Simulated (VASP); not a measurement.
# LuBr3 (Fm-3m) in VASP: notebook

LuBr3 is run at these levels: PBEsol; tasks: single point.

Everything below comes from runs of VASP 6.6.1. Logs are shortened: lines on timing, memory, paths and dates and some standing lists are left out, and cuts for length are marked.

### 1 The cell of the first run

Symmetry: Fm-3m, No. 225, cubic system. Conventional cell: a = 7.185 Å, b = 7.185 Å, c = 7.185 Å, α = 90.00°, β = 90.00°, γ = 90.00°. Lu (site symmetry m-3m) has 14 Br at 3.11 to 3.59 Å within 4.1 Å. Within 4.1 Å of Br (site symmetry m-3m) lie 8 Br at 3.11 Å and 6 Lu at 3.59 Å. Br (site symmetry -43m) has 4 Lu at 3.11 Å and 10 Br at 3.11 to 3.59 Å within 4.1 Å.

### 2 Single point, PBEsol (23.18 Å³/atom)

INCAR reads:

```
PREC     = Accurate       # precision mode
ENCUT    = 520            # plane-wave cutoff, eV
EDIFF    = 1E-7           # SCF threshold, eV
ISMEAR   = 0              # smearing method
SIGMA    = 0.05           # smearing width, eV
LREAL    = False          # projectors in reciprocal space
LASPH    = True           # aspherical terms in the spheres
NELM     = 100            # most SCF steps
ALGO     = Normal         # electronic algorithm
ISIF     = 2              # what is computed and relaxed
LWAVE    = False          # write WAVECAR
LCHARG   = False          # write CHGCAR
GGA      = PS             # functional
NBANDS   = 31             # bands
```

KPOINTS reads:

```
Automatic mesh
0
Gamma
  8 8 8
```

POSCAR reads:

```
LuBr3
1.0
    0.0000000000      3.5923601550      3.5923601550
    3.5923601550      0.0000000000      3.5923601550
    3.5923601550      3.5923601550      0.0000000000
Lu Br
1 3
Direct
    0.0000000000      0.0000000000      0.0000000000
    0.5000000000      0.5000000000      0.5000000000
    0.2500000000      0.2500000000      0.2500000000
    0.7500000000      0.7500000000      0.7500000000
```

Potentials or basis: VASP PAW PBE potentials, release 64 (Lu, Br).

On the command line:

```bash
$ cat potpaw_PBE.64/Lu/POTCAR potpaw_PBE.64/Br/POTCAR > POTCAR
$ mpirun -np 1 vasp_std > vasp.out
```

OUTCAR:

```text
PREC = Accurate
   ENCUT = 520
   EDIFF = 1E-7
   ISMEAR = 0
   LREAL = False
   LASPH = True
   NELM = 100
   ISIF = 2
   GGA = PS

 ion  position               nearest neighbor table
   1  0.000  0.000  0.000-   3 3.11   4 3.11   4 3.11   4 3.11   4 3.11   3 3.11   3 3.11   3 3.11

   2  0.500  0.500  0.500-
   3  0.250  0.250  0.250-   1 3.11   1 3.11   1 3.11   1 3.11
   4  0.750  0.750  0.750-   1 3.11   1 3.11   1 3.11   1 3.11

  LATTYP: Found a face centered cubic cell.
 ALAT       =     7.1847203100

  Lattice vectors:

 A1 = (   0.0000000000,   3.5923601550,   3.5923601550)
 A2 = (   3.5923601550,   0.0000000000,   3.5923601550)
 A3 = (   3.5923601550,   3.5923601550,   0.0000000000)

Analysis of symmetry for initial positions (statically):
=====================================================================
 Subroutine PRICEL returns:
 Original cell was already a primitive cell.

 Routine SETGRP: Setting up the symmetry group for a
 face centered cubic supercell.

 Subroutine GETGRP returns: Found 48 space group operations
 (whereof 48 operations were pure point group operations)
 out of a pool of 48 trial point group operations.

The static configuration has the point symmetry O_h .

Analysis of symmetry for dynamics (positions and initial velocities):
=====================================================================
 Subroutine PRICEL returns:
 Original cell was already a primitive cell.

 Routine SETGRP: Setting up the symmetry group for a
 face centered cubic supercell.

 Subroutine GETGRP returns: Found 48 space group operations
 (whereof 48 operations were pure point group operations)
 out of a pool of 48 trial point group operations.

The dynamic configuration has the point symmetry O_h .

 Subroutine INISYM returns: Found 48 space group operations
 (whereof 48 operations are pure point group operations),
 and found     1 'primitive' translations

----------------------------------------------------------------------------------------

                                     Primitive cell

  volume of cell :      92.7192

  direct lattice vectors                    reciprocal lattice vectors
     0.000000000  3.592360155  3.592360155    -0.139184263  0.139184263  0.139184263
     3.592360155  0.000000000  3.592360155     0.139184263 -0.139184263  0.139184263
     3.592360155  3.592360155  0.000000000     0.139184263  0.139184263 -0.139184263

  length of vectors
     5.080364452  5.080364452  5.080364452     0.241074215  0.241074215  0.241074215

  position of ions in fractional coordinates (direct lattice)
     0.000000000  0.000000000  0.000000000
     0.500000000  0.500000000  0.500000000
     0.250000000  0.250000000  0.250000000
     0.750000000  0.750000000  0.750000000

  ion indices of the primitive-cell ions
   primitive index   ion index
                 1           1
                 2           2
                 3           3
                 4           4

----------------------------------------------------------------------------------------

 KPOINTS: Automatic mesh

Automatic generation of k-mesh.
 Grid dimensions read from file:
 generate k-points for:    8    8    8

 Generating k-lattice:

  Cartesian coordinates                     Fractional coordinates (reciprocal lattice)
    -0.017398033  0.017398033  0.017398033     0.125000000  0.000000000  0.000000000
     0.017398033 -0.017398033  0.017398033     0.000000000  0.125000000  0.000000000
     0.017398033  0.017398033 -0.017398033     0.000000000  0.000000000  0.125000000

  Length of vectors
     0.030134277  0.030134277  0.030134277

  Shift w.r.t. Gamma in fractional coordinates (k-lattice)
     0.000000000  0.000000000  0.000000000

 Subroutine IBZKPT returns following result:
 ===========================================

 Found     29 irreducible k-points:

 Following reciprocal coordinates:
            Coordinates               Weight
  0.000000  0.000000  0.000000      1.000000
  0.125000  0.000000  0.000000      8.000000
  0.250000  0.000000  0.000000      8.000000
  0.375000  0.000000  0.000000      8.000000
  0.500000  0.000000  0.000000      4.000000
  0.125000  0.125000  0.000000      6.000000
[... 16 lines left out ...]
  0.500000  0.250000  0.125000     48.000000
 -0.375000  0.250000  0.125000     24.000000
 [... further k-points ...]
   k-points           NKPTS =     29   k-points in BZ     NKDIM =     29   number of bands    NBANDS=     31
   number of dos      NEDOS =    301   number of ions     NIONS =      4
   total plane-waves  NPLWV =  64000
   dimension x,y,z NGX =    40 NGY =   40 NGZ =   40
   dimension x,y,z NGXF=    80 NGYF=   80 NGZF=   80
   ions per type =               1   3
   NGX,Y,Z   is equivalent  to a cutoff of  13.09, 13.09, 13.09 a.u.
   NGXF,Y,Z  is equivalent  to a cutoff of  26.18, 26.18, 26.18 a.u.
 SYSTEM =  unknown system
   PREC   = accura    normal or accurate (medium, high low for compatibility)
   ISTART =      0    job   : 0-new  1-cont  2-samecut
   ICHARG =      2    charge: 1-file 2-atom 10-const
   ISPIN  =      1    spin polarized calculation?
   LNONCOLLINEAR =      F non collinear calculations
   LSORBIT =      F    spin-orbit coupling
   LASPH  =      T    aspherical Exc in radial PAW
   ENCUT  =  520.0 eV  38.22 Ry    6.18 a.u.   9.45  9.45  9.45*2*pi/ulx,y,z
   NELM   =    100;   NELMIN=  2; NELMDL= -5     # of ELM steps
   EDIFF  = 0.1E-06   stopping-criterion for ELM
   LREAL  =      F    real-space projection
   EDIFFG = 0.1E-05   stopping-criterion for IOM
   NSW    =      0    number of steps for IOM
   IBRION =     -1    ionic relax: 0-MD 1-quasi-New 2-CG
   NFREE  =      0    steps in history (QN), initial steepest desc. (CG)
   ISIF   =      2    stress and relaxation
   ISYM   =      2    0-nonsym 1-usesym 2-fastsym
   POTIM  = 0.5000    time-step for ionic-motion
   TEBEG  =    0.0;   TEEND  =   0.0 temperature during run
   PSTRESS=    0.0 pullay stress
   NELECT =      46.0000    total number of electrons
   NUPDOWN=      -1.0000    fix difference up-down
   EMIN   =  10.00;   EMAX   =-10.00  energy-range for DOS
   EFERMI =   0.00;   METHOD = LEGACY
   ISMEAR =     0;   SIGMA  =   0.05  broadening in eV -4-tet -1-fermi 0-gaus
   EFERMI_NEDOS =   21; number of points for ismear=-14 and -15
   IALGO  =     38    algorithm
   IMIX   =      4    mixing-type and parameters
     AMIX     =   0.40;   BMIX     =  1.00
     AMIX_MAG =   1.60;   BMIX_MAG =  1.00
  volume/ion in A,a.u.               =      23.18       156.42
  Fermi-wavevector in a.u.,A,eV,Ry     =   1.295998  2.449081 22.852483  1.679610
  Thomas-Fermi vector in A             =   2.427482
   LORBIT       =      0    0 simple, 1 ext, 2 COOP (PROOUT), +10 PAW based schemes
   GGA     = PS    functional components
   LHFCALC =     F    Hartree Fock is set to
   AEXX    =    0.0000 exact exchange contribution
   IVDW    =     0    specifies the selected vdW correction
   LEPSILON=     F    determine dielectric tensor
   LRPA    =     F    only Hartree local field effects (RPA)
 non-spin polarized calculation
 Gauss-broadening in eV      SIGMA  =   0.05
  energy-cutoff  :      520.00
  volume of cell :       92.72
 maximum number of plane-waves:      2533
 NGX is ok and might be reduce to    40
   NGX = 19   NGY = 19   NGZ = 19

 number of electron      46.0000006 magnetization

 Free energy of the ion-electron system (eV)
  ---------------------------------------------------
  ext. energy  EPLUGINS =         0.00000000
  ---------------------------------------------------
  free energy    TOTEN  =       -15.07455877 eV

  energy without entropy =      -15.07455877  energy(sigma->0) =      -15.07455877

 E-fermi :   3.7988     XC(G=0): -10.5180

 val. band max:        3.5113535237   @ k =   0.5000   0.5000   0.0000
 cond. band min:       5.1585902675   @ k =   0.0000   0.0000   0.0000
 fundamental gap:      1.6472367438
 Fermi energy:         3.7987990776

 k-point     1 :       0.0000    0.0000    0.0000
  band No.  band energies     occupation
      1     -53.6200      2.00000
      2     -24.1859      2.00000
      3     -24.1859      2.00000
      4     -24.1859      2.00000
      5     -12.4477      2.00000
      6     -10.7993      2.00000
[... 23 lines left out ...]
     30      11.4119      0.00000
     31      11.4119      0.00000

 k-point     2 :       0.1250    0.0000    0.0000
  band No.  band energies     occupation
      1     -53.6200      2.00000
      2     -24.1875      2.00000
      3     -24.1861      2.00000
      4     -24.1861      2.00000
      5     -12.3706      2.00000
      6     -10.8438      2.00000
[... 23 lines left out ...]
     30      10.9849      0.00000
     31      11.0945      0.00000

 k-point     3 :       0.2500    0.0000    0.0000
  band No.  band energies     occupation
      1     -53.6200      2.00000
      2     -24.1913      2.00000
      3     -24.1865      2.00000
      4     -24.1865      2.00000
      5     -12.1545      2.00000
      6     -10.9707      2.00000
[... 23 lines left out ...]
     30      10.5439      0.00000
     31      10.5439      0.00000

 k-point     4 :       0.3750    0.0000    0.0000
  band No.  band energies     occupation
      1     -53.6200      2.00000
      2     -24.1950      2.00000
      3     -24.1870      2.00000
      4     -24.1870      2.00000
      5     -11.8450      2.00000
      6     -11.1774      2.00000
[... 635 lines left out ...]
     30       9.5274      0.00000
     31      11.2395      0.00000

 k-point    23 :       0.5000    0.2500    0.1250
  band No.  band energies     occupation
      1     -53.6199      2.00000
      2     -24.1943      2.00000
      3     -24.1896      2.00000
      4     -24.1876      2.00000
      5     -11.7032      2.00000
      6     -11.1836      2.00000
[... 23 lines left out ...]
     30       9.9879      0.00000
     31      11.3105      0.00000

 k-point    24 :      -0.3750    0.2500    0.1250
  band No.  band energies     occupation
      1     -53.6199      2.00000
      2     -24.1950      2.00000
      3     -24.1901      2.00000
      4     -24.1878      2.00000
      5     -11.4650      2.00000
      6     -11.3587      2.00000
[... 23 lines left out ...]
     30      10.4138      0.00000
     31      11.0023      0.00000

 [... further k-points ...]

------------------------ aborting loop because EDIFF is reached ----------------------------------------

  FORCE on cell =-STRESS in cart. coord.  units (eV):
  Direction    XX          YY          ZZ          XY          YZ          ZX
  --------------------------------------------------------------------------------------
  -------------------------------------------------------------------------------------
  Total        0.0304056      0.0304056      0.0304056      0.0000000      0.0000000      0.0000000
  in kB        0.5254056      0.5254056      0.5254056      0.0000000      0.0000000      0.0000000
  external PRESSURE =       0.5254056 kB  Pullay stress =       0.0000000 kB

 VOLUME and BASIS-vectors are now :
 -----------------------------------------------------------------------------
  energy-cutoff  :      520.00
  volume of cell :       92.72
      direct lattice vectors                 reciprocal lattice vectors
     0.000000000  3.592360155  3.592360155    -0.139184263  0.139184263  0.139184263
     3.592360155  0.000000000  3.592360155     0.139184263 -0.139184263  0.139184263
     3.592360155  3.592360155  0.000000000     0.139184263  0.139184263 -0.139184263

 POSITION                                       TOTAL-FORCE (eV/Angst)
 -----------------------------------------------------------------------------------
      0.00000      0.00000      0.00000         0.000000     -0.000000      0.000000
      3.59236      3.59236      3.59236         0.000000     -0.000000      0.000000
      1.79618      1.79618      1.79618        -0.000000      0.000000     -0.000000
      5.38854      5.38854      5.38854         0.000000     -0.000000      0.000000
 -----------------------------------------------------------------------------------
    total drift:                               -0.000000      0.000000      0.000000

  FREE ENERGIE OF THE ION-ELECTRON SYSTEM (eV)
  ---------------------------------------------------
  free  energy   TOTEN  =       -15.0745587682 eV

  energy  without entropy=      -15.0745587682  energy(sigma->0) =      -15.07455877
```

Wall time 3.3 min (1 thread of Intel Xeon 8259CL, shared host); peak memory 0.3 GiB.

Results:

```
Free energy            : -15.0746 eV
Pressure               : 0.1 GPa
Band gap on the k mesh : 1.65 eV (least direct gap 1.78 eV)
```

Caveat: the PAW data sets were made with another functional, which shifts forces and pressure a little; spin-orbit coupling is left out, which moves the levels of the heavy elements. A k mesh can miss the band edges.

### 3 Single point, PBEsol

INCAR reads:

```
SYSTEM = LuBr3
ALGO = Normal ; EDIFF = 1E-7
ENCUT = 520 ; GGA = PS
ISIF = 2 ; ISMEAR = 0
LASPH = .TRUE. ; LCHARG = .FALSE.
LREAL = .FALSE. ; LWAVE = .FALSE.
NBANDS = 31 ; NELM = 80
PREC = Accurate ; SIGMA = 0.05
```

KPOINTS reads:

```
k-points
0
G
  8 8 8
  0 0 0
```

POSCAR is that of step 2.

Potentials or basis: VASP PAW PBE potentials, release 64 (Lu, Br).

On the command line:

```bash
$ cat potpaw_PBE.64/Lu/POTCAR potpaw_PBE.64/Br/POTCAR > POTCAR
$ mpirun -np 1 vasp_std > vasp.out
```

Run time: 2.4 min. Hardware: 1 thread of Intel Xeon 8259CL, shared host; peak memory 0.3 GiB.

The run converged. Its results:

| Item | Value |
| --- | --- |
| Free energy | -15.0746 eV |
| Pressure | 0.1 GPa |
| Band gap on the k mesh | 1.65 eV (least direct gap 1.78 eV) |

Levels at points of the mesh, in eV from the valence-band top:
| k point | band 19 | band 20 | band 21 | band 22 | band 23 | band 24 | band 25 | band 26 | band 27 | band 28 |
| --- | --- | --- | --- | --- | --- | --- | --- | --- | --- | --- |
| (0.00, 0.00, 0.00) | -3.23 | -3.23 | -0.95 | -0.95 | -0.95 | 1.65 | 1.65 | 2.04 | 4.90 | 4.90 |
| (0.50, 0.00, 0.00) | -3.22 | -2.69 | -0.87 | -0.87 | -0.27 | 3.16 | 3.61 | 3.61 | 4.23 | 4.54 |
| (0.50, 0.50, 0.00) | -2.17 | -1.85 | -1.41 | 0.00 | 0.00 | 1.78 | 2.60 | 2.80 | 3.62 | 3.62 |

Caveat: the PAW data sets were made with another functional, which shifts forces and pressure a little; spin-orbit coupling is left out, which moves the levels of the heavy elements. A k mesh can miss the band edges.
